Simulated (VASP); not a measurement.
# AgAuCl4 (P4/mmm) in VASP: a series of runs, part 2 of 2

VASP 6.6.1. The steps go on from the part before.

## 3. Single point, PBEsol

This run uses another cell than the first one, of 23.91 Å³/atom.

Input file INCAR:

```
PREC = Accurate ; ENCUT = 520
EDIFF = 1E-7 ; ISMEAR = 0
SIGMA = 0.1 ; LREAL = F
LASPH = T ; NELM = 100
ALGO = Normal ; ISIF = 2
LWAVE = F ; LCHARG = T
GGA = PS ; LELF = T
LVHAR = T ; NBANDS = 34
```

Input file KPOINTS:

```
regular mesh
0
Gamma
  4 4 4
```

Input file POSCAR:

```
AgAuCl4
1.0
    4.3662230547      0.0000000000      0.0000000000
    0.0000000000      4.3662230547      0.0000000000
    0.0000000000      0.0000000000      7.5257856025
Ag Au Cl
1 1 4
Direct
    0.5000000000      0.5000000000      0.5000000000
    0.0000000000      0.0000000000      0.0000000000
    0.5000000000      0.0000000000      0.0000000000
    0.0000000000      0.5000000000      0.0000000000
    0.0000000000      0.0000000000      0.2770000000
    0.0000000000      0.0000000000      0.7230000000
```

Potentials or basis: VASP PAW PBE potentials, release 64 (Ag, Au, Cl).

On the command line:

```
$ cat potpaw_PBE.64/Ag/POTCAR potpaw_PBE.64/Au/POTCAR potpaw_PBE.64/Cl/POTCAR > POTCAR
$ mpirun -np 1 vasp_std > vasp.out
```

Wall time 42 s (1 thread of Intel Xeon 6975P-C (Granite Rapids), shared host); peak memory 0.27 GiB.

It converged, with:

```yaml
Free_energy: -11.0873 eV
Pressure: 24.1 GPa
Largest_force: 6.502 eV/Å
Band_gap_on_the_k_mesh: zero (bands 25 and 26 overlap by 2.95 eV)
```

Forces in eV/Å, atoms in the order of the input:
```
Ag   0.000  0.000  0.000
Au   0.000  0.000  0.000
Cl   0.000  0.000  0.000
Cl   0.000  0.000  0.000
Cl   0.000  0.000  6.502
Cl   0.000  0.000 -6.502
```

Stress tensor (GPa, compression positive):
```
22.89  0.00  0.00
 0.00 22.89  0.00
 0.00  0.00 26.62
```

Levels at points of the mesh, in eV from the Fermi level:
```csv
k point,band 21,band 22,band 23,band 24,band 25,band 26,band 27,band 28,band 29,band 30
"(0.00, 0.00, 0.00)",-2.93,-2.74,-2.74,-2.35,-2.07,-2.07,-0.15,3.75,4.46,6.70
"(0.50, 0.00, 0.00)",-2.78,-2.68,-2.16,-1.88,-1.82,0.90,1.37,3.80,5.48,6.72
"(0.50, 0.50, 0.00)",-2.40,-1.75,-1.75,-1.48,0.88,1.34,3.41,3.73,4.01,4.01
"(0.00, 0.00, 0.50)",-2.89,-2.60,-2.60,-2.45,-2.45,-1.81,0.21,3.26,5.79,7.13
"(0.50, 0.00, 0.50)",-3.09,-2.83,-2.13,-1.93,-1.88,1.24,2.57,3.90,5.26,6.33
"(0.50, 0.50, 0.50)",-2.56,-1.89,-1.89,-1.48,0.69,2.41,3.41,4.52,4.52,4.91
```

Caveat: the cell stands under pressure; the PAW data sets were made with another functional, which shifts forces and pressure a little; spin-orbit coupling is left out, which moves the levels of the heavy elements.

## 4. Relaxation of cell and atoms, PBEsol

This run uses another cell than the first one, of 23.91 Å³/atom.

Input file INCAR:

```
PREC = Accurate ; ENCUT = 600
EDIFF = 1E-7 ; ISMEAR = 0
SIGMA = 0.1 ; LREAL = F
LASPH = T ; NELM = 80
ALGO = Normal ; ISIF = 3
LWAVE = F ; LCHARG = F
GGA = PS ; IBRION = 2
NSW = 90 ; EDIFFG = -0.04
```

Input file KPOINTS:

```
Automatic mesh
0
Gamma
  4 4 2
```

POSCAR is that of step 3.

On the command line:

```
$ cat potpaw_PBE.64/Ag/POTCAR potpaw_PBE.64/Au/POTCAR potpaw_PBE.64/Cl/POTCAR > POTCAR
$ mpirun -np 1 vasp_std > vasp.out
```

Wall time 4.9 min (1 thread of Intel Xeon 6975P-C (Granite Rapids), shared host); peak memory 0.32 GiB.

The run converged. Its results:

```
Free energy                           : -14.4815 eV
Relaxed volume                        : 29.21 Å³/atom
Relaxed cell                          : a = 4.793 Å, b = 4.793 Å, c = 7.628 Å, α = 90.00°, β = 90.00°, γ = 90.00°
Space group after relaxing (to 0.1 Å) : P4/mmm (No. 123)
Energy gained by relaxing             : 556.1 meV/atom
Ionic steps                           : 13
Pressure after relaxing               : 0.0 GPa
Largest force after relaxing          : 0.012 eV/Å
Band gap on the k mesh                : zero (bands 25 and 26 overlap by 2.21 eV)
```

Forces in eV/Å, atoms in the order of the input:
```
Ag   0.000  0.000  0.000
Au   0.000  0.000  0.000
Cl   0.000  0.000  0.000
Cl   0.000  0.000  0.000
Cl   0.000  0.000 -0.012
Cl   0.000  0.000  0.012
```

Stress tensor (GPa, compression positive):
```
-0.05  0.00  0.00
 0.00 -0.05  0.00
 0.00  0.00  0.19
```

Step by step:
```tsv
step	energy change (eV)	largest force (eV/Å)	pressure (GPa)	volume (Å³)
1	0.0000	6.5893	24.05	143.47
2	-1.9040	0.3659	-5.36	231.59
3	-3.1048	0.2236	-0.56	184.29
4	-3.1068	0.2593	-0.35	183.41
5	-3.1074	0.3018	-0.11	182.42
6	-3.2219	0.3066	-0.48	182.67
7	-3.2874	0.3382	-0.63	182.75
8	-3.2922	0.3333	-0.60	182.72
9	-3.3139	0.3319	-0.15	179.23
10	-3.3238	0.2907	0.54	174.80
11	-3.3350	0.0282	0.23	174.57
12	-3.3354	0.0274	0.17	174.52
13	-3.3367	0.0124	0.03	175.25
```

Final structure:
```
CELL_PARAMETERS angstrom
4.79325 0.00000 0.00000
0.00000 4.79325 0.00000
0.00000 0.00000 7.62761
ATOMIC_POSITIONS crystal
Ag 0.50000 0.50000 0.50000
Au 0.00000 0.00000 0.00000
Cl 0.50000 0.00000 0.00000
Cl 0.00000 0.50000 0.00000
Cl 0.00000 0.00000 0.31608
Cl 0.00000 0.00000 0.68392
```

Levels at points of the mesh, in eV from the Fermi level:
| k point | band 21 | band 22 | band 23 | band 24 | band 25 | band 26 | band 27 | band 28 | band 29 | band 30 |
| --- | --- | --- | --- | --- | --- | --- | --- | --- | --- | --- |
| (0.00, 0.00, 0.00) | -1.78 | -1.57 | -1.57 | -1.11 | -1.11 | -1.01 | 0.40 | 2.89 | 5.26 | 7.15 |
| (0.50, 0.00, 0.00) | -1.50 | -1.14 | -1.14 | -1.03 | -0.90 | 0.53 | 1.66 | 4.33 | 6.01 | 6.13 |
| (0.50, 0.50, 0.00) | -1.35 | -0.87 | -0.87 | -0.75 | 0.24 | 1.22 | 2.30 | 5.04 | 5.40 | 5.40 |
| (0.00, 0.00, 0.50) | -1.76 | -1.58 | -1.58 | -1.39 | -1.39 | -1.10 | 0.72 | 4.23 | 4.47 | 7.40 |
| (0.50, 0.00, 0.50) | -1.74 | -1.53 | -1.43 | -1.04 | -1.03 | 1.74 | 1.96 | 4.56 | 5.89 | 6.75 |
| (0.50, 0.50, 0.50) | -1.43 | -1.02 | -1.02 | -0.75 | 1.11 | 1.89 | 2.30 | 5.62 | 5.62 | 5.74 |

Caveat: the k points lie up to 0.41 Å⁻¹ apart in the final cell, too coarse for converged energies and pressures of a metal; the volume moved by over 15 % at a fixed basis, so the end points are rough; the PAW data sets were made with another functional, which shifts forces and pressure a little; spin-orbit coupling is left out, which moves the levels of the heavy elements.

## 5. Single point, PBEsol

This run uses another cell than the first one, of 29.43 Å³/atom.

Input file INCAR:

```
SYSTEM = AgAuCl4
  ALGO = Normal
  EDIFF = 1E-6
  ENCUT = 520
  GGA = PS
  ISIF = 2
  ISMEAR = 0
  LASPH = .True.
  LCHARG = .False.
  LREAL = .False.
  LWAVE = .False.
  NBANDS = 34
  NELM = 100
  PREC = Accurate
  SIGMA = 0.1
```

Input file KPOINTS:

```
k-points
0
Gamma
  8 8 6
  0 0 0
```

Input file POSCAR:

```
AgAuCl4
1.0
    4.8426652931      0.0000000000      0.0000000000
    0.0000000000      4.8426652931      0.0000000000
    0.0000000000      0.0000000000      7.5291355441
Ag Au Cl
1 1 4
Direct
    0.5000000000      0.5000000000      0.5000000000
    0.0000000000      0.0000000000      0.0000000000
    0.5000000000      0.0000000000      0.0000000000
    0.0000000000      0.5000000000      0.0000000000
    0.0000000000      0.0000000000      0.3137843680
    0.0000000000      0.0000000000      0.6862156320
```

On the command line:

```
$ cat potpaw_PBE.64/Ag/POTCAR potpaw_PBE.64/Au/POTCAR potpaw_PBE.64/Cl/POTCAR > POTCAR
$ mpirun -np 1 vasp_std > vasp.out
```

Wall time 2.2 min (1 thread of Intel Xeon 6975P-C (Granite Rapids), shared host); peak memory 0.48 GiB.

It converged, with:

```yaml
Free_energy: -14.6454 eV
Pressure: -0.1 GPa
Largest_force: 0.026 eV/Å
Band_gap_on_the_k_mesh: zero (bands 25 and 26 overlap by 2.27 eV)
```

Forces in eV/Å, atoms in the order of the input:
```
Ag   0.000  0.000  0.000
Au   0.000  0.000  0.000
Cl   0.000  0.000  0.000
Cl   0.000  0.000  0.000
Cl   0.000  0.000 -0.026
Cl   0.000  0.000  0.026
```

Levels at points of the mesh, in eV from the Fermi level:
| k point | band 22 | band 23 | band 24 | band 25 | band 26 | band 27 | band 28 | band 29 |
| --- | --- | --- | --- | --- | --- | --- | --- | --- |
| (0.00, 0.00, 0.00) | -1.62 | -1.62 | -1.42 | -1.42 | -1.38 | 0.04 | 2.83 | 5.01 |
| (0.50, 0.00, 0.00) | -1.46 | -1.44 | -1.13 | -1.10 | 0.43 | 1.22 | 3.96 | 5.67 |
| (0.50, 0.50, 0.00) | -1.08 | -1.08 | -0.84 | 0.13 | 0.84 | 2.02 | 4.75 | 4.97 |
| (0.00, 0.00, 0.50) | -1.78 | -1.78 | -1.60 | -1.60 | -1.37 | 0.39 | 4.05 | 4.40 |
| (0.50, 0.00, 0.50) | -1.86 | -1.78 | -1.21 | -1.13 | 1.32 | 1.80 | 4.21 | 5.55 |
| (0.50, 0.50, 0.50) | -1.20 | -1.20 | -0.84 | 0.72 | 1.75 | 2.02 | 5.21 | 5.21 |

Caveat: the PAW data sets were made with another functional, which shifts forces and pressure a little; spin-orbit coupling is left out, which moves the levels of the heavy elements.

## 6. The runs side by side

```tsv
task	cell	k mesh	cutoff (eV)	gap on the mesh (eV)	pressure (GPa)	largest force (eV/Å)
single point	a = 4.770, b = 4.770, c = 7.678 Å, 6 atoms, atomic positions A	4 × 4 × 2	520	none	0.0	0.06
single point	a = 4.366, b = 4.366, c = 7.526 Å, 6 atoms, atomic positions B	4 × 4 × 4	520	none	24.1	6.50
relaxation of cell and atoms	relaxed from a = 4.366, b = 4.366, c = 7.526 Å, 6 atoms, atomic positions B	4 × 4 × 2	600	none	0.0	0.01
single point	a = 4.843, b = 4.843, c = 7.529 Å, 6 atoms, atomic positions C	8 × 8 × 6	520	none	-0.1	0.03
```

Alike in all rows: level PBEsol; potentials or basis VASP PAW PBE potentials, release 64 (Ag, Au, Cl); no spin polarisation; smearing gaussian 0.1 eV.

Caveats: some runs use coarse meshes; the PAW data sets were made with another functional, which shifts forces and pressure a little; spin-orbit coupling is left out, which moves the levels of the heavy elements; the cell stands under pressure (at least some runs); the volume moved by over 15 % at a fixed basis, so the end points are rough (at least some runs).

Absolute energies hang on the potentials; compare differences alone.
